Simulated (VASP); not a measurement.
```
SnSb
1.0
    0.00000     3.02437     3.02437
    3.02437     0.00000     3.02437
    3.02437     3.02437     0.00000
Sn Sb
1 1
Cartesian
  3.02437   3.02437   3.02437
  3.02437   0.00000   3.02437
```

All values below come from LDA (Ceperley-Alder, Perdew-Zunger), VASP's LDA PAW potentials (set 64) (plane waves; VASP 6.6.1). Numerical set-up: 530 eV cut-off, 9×9×9 Γ-centred mesh, first-order Methfessel-Paxton smearing of 0.10 eV, potentials Sn_d Sb.

Finite-difference elastic constants of metals are sensitive to mesh and smearing; shear constants can be off by tens of GPa.

Problem. Give the elastic stiffness tensor with the ions relaxed (GPa, in the frame of the cell).

Solution. 
|  | xx | yy | zz | yz | xz | xy |
|---|---|---|---|---|---|---|
| xx | 118 | 29.5 | 29.5 | 0.0 | 0.0 | 0.0 |
| yy | 29.5 | 118 | 29.5 | 0.0 | 0.0 | 0.0 |
| zz | 29.5 | 29.5 | 118 | 0.0 | 0.0 | 0.0 |
| yz | 0.0 | 0.0 | 0.0 | 1.7 | 0.0 | 0.0 |
| xz | 0.0 | 0.0 | 0.0 | 0.0 | 1.7 | 0.0 |
| xy | 0.0 | 0.0 | 0.0 | 0.0 | 0.0 | 1.7 |

Problem. Predict the Hill bulk modulus, Hill shear modulus, Young's modulus, Poisson's ratio.

Solution. 
```
Property              Result
------------------  --------
Hill bulk modulus   592 kbar
Hill shear modulus  107 kbar
Young's modulus     30.4 GPa
Poisson's ratio        0.414
```

The structure comes from a computed database's SnSb entry (Fm-3m); how it stands against other phases isn't given here. It was relaxed first. The electron count is odd and the run is not spin-polarised, which forces a metal.
